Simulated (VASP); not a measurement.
All values below come from PBE GGA, VASP's PBE PAW potentials (set 64) (plane waves; VASP).

The input files of a VASP run:

INCAR:
```
# general
SYSTEM  = FeH
PREC    = Accurate
ENCUT   = 400
LREAL   = F   # projection in real space or not
LASPH   = T

# electronic loop
EDIFF   = 1E-6   # SCF stop (eV)
NELM    = 100   # most electronic steps
ALGO    = Normal
LMAXMIX = 4   # l cut-off of mixed one-centre charges

# smearing
ISMEAR  = 1   # Methfessel-Paxton
SIGMA   = 0.1   # width (eV)

# functional
GGA     = PE

# spin
ISPIN   = 2   # spin-polarised

# ions
IBRION  = 2   # conjugate gradients
NSW     = 60   # most ionic steps
ISIF    = 3
EDIFFG  = -0.01   # ionic stop

# output
LWAVE   = F
LCHARG  = F
LORBIT  = 10
```

File KPOINTS:
```
Automatic
0
Gamma
15 15 15
0 0 0
```

File POSCAR:
```
FeH
1.0
  0.0000000000   1.8782091405   1.8782091405
  1.8782091405   0.0000000000   1.8782091405
  1.8782091405   1.8782091405   0.0000000000
Fe H
1 1
Cartesian
  1.8782091405   3.7564182810   1.8782091405
  1.8782091405   1.8782091405   1.8782091405
```

POTCAR, in this order: Fe H (PBE.64 set). Program: vasp_std. The INCAR's line for the spin-polarised start is left out here.

The resulting files:

### OSZICAR
```
       N       E                     dE             d eps       ncg     rms          rms(c)
DAV:   1     0.153543190524E+02    0.15354E+02   -0.39950E+03  4448   0.968E+02
DAV:   2    -0.125735823427E+02   -0.27928E+02   -0.26308E+02  4364   0.140E+02
DAV:   3    -0.129499949080E+02   -0.37641E+00   -0.37503E+00  4664   0.226E+01
DAV:   4    -0.129519985810E+02   -0.20037E-02   -0.20034E-02  4846   0.159E+00
DAV:   5    -0.129520158918E+02   -0.17311E-04   -0.17311E-04  4714   0.132E-01    0.128E+01
DAV:   6    -0.117968852956E+02    0.11551E+01   -0.19519E+01  4570   0.699E+01    0.740E+00
DAV:   7    -0.115877750910E+02    0.20911E+00   -0.21360E+00  4592   0.230E+01    0.361E+00
DAV:   8    -0.115957670326E+02   -0.79919E-02   -0.40084E-02  5521   0.205E+00    0.220E+00
DAV:   9    -0.115885464079E+02    0.72206E-02   -0.35515E-02  5633   0.205E+00    0.803E-01
DAV:  10    -0.115899498448E+02   -0.14034E-02   -0.72275E-04  5136   0.306E-01    0.540E-01
DAV:  11    -0.115910232035E+02   -0.10734E-02   -0.64147E-03  4860   0.829E-01    0.145E-01
DAV:  12    -0.115911043863E+02   -0.81183E-04   -0.20591E-04  4911   0.151E-01    0.855E-02
DAV:  13    -0.115911261703E+02   -0.21784E-04   -0.49185E-05  5329   0.828E-02    0.115E-02
DAV:  14    -0.115911263509E+02   -0.18069E-06   -0.97810E-07  2439   0.133E-02
   1 F= -.11591126E+02 E0= -.11591011E+02  d E =-.115911E+02  mag=     2.1105
```

### OUTCAR
```
------------------------ aborting loop because EDIFF is reached ----------------------------------------
  FORCE on cell =-STRESS in cart. coord.  units (eV):
  Direction    XX          YY          ZZ          XY          YZ          ZX
  --------------------------------------------------------------------------------------
  Total        0.0140026      0.0140026      0.0140026     -0.0000000     -0.0000000      0.0000000
  in kB        1.6930059      1.6930059      1.6930059     -0.0000000     -0.0000000      0.0000000
  external PRESSURE =       1.6930059 kB  Pullay stress =       0.0000000 kB
  volume of cell :       13.25
      direct lattice vectors                 reciprocal lattice vectors
     0.000000000  1.878209141  1.878209141    -0.266211035  0.266211035  0.266211035
     1.878209141  0.000000000  1.878209141     0.266211035 -0.266211035  0.266211035
     1.878209141  1.878209141  0.000000000     0.266211035  0.266211035 -0.266211035
 POSITION                                       TOTAL-FORCE (eV/Angst)
 -----------------------------------------------------------------------------------
      0.00000      0.00000      0.00000         0.000000      0.000000      0.000000
      1.87821      1.87821      1.87821        -0.000000     -0.000000     -0.000000
 -----------------------------------------------------------------------------------
    total drift:                               -0.000000      0.000000      0.000000
  FREE ENERGIE OF THE ION-ELECTRON SYSTEM (eV)
  ---------------------------------------------------
  free  energy   TOTEN  =       -11.5911263509 eV

  energy  without entropy=      -11.5907811553  energy(sigma->0) =      -11.59101129

 total charge

# of ion       s       p       d       tot
------------------------------------------
    1        0.395   0.542   6.378   7.315
    2        0.517   0.036   0.000   0.553
--------------------------------------------------
tot          0.912   0.578   6.378   7.867

 magnetization (x)

# of ion       s       p       d       tot
------------------------------------------
    1       -0.010  -0.024   2.176   2.142
    2       -0.022  -0.001   0.000  -0.023
--------------------------------------------------
tot         -0.032  -0.025   2.176   2.119

 reached required accuracy - stopping structural energy minimisation
```
(Selected blocks of OUTCAR.)

The run has a spin-polarised start.

The structure comes from a computed database's FeH entry (Fm-3m); how it stands against other phases isn't given here. It was relaxed first. The start is the result of an earlier pass.
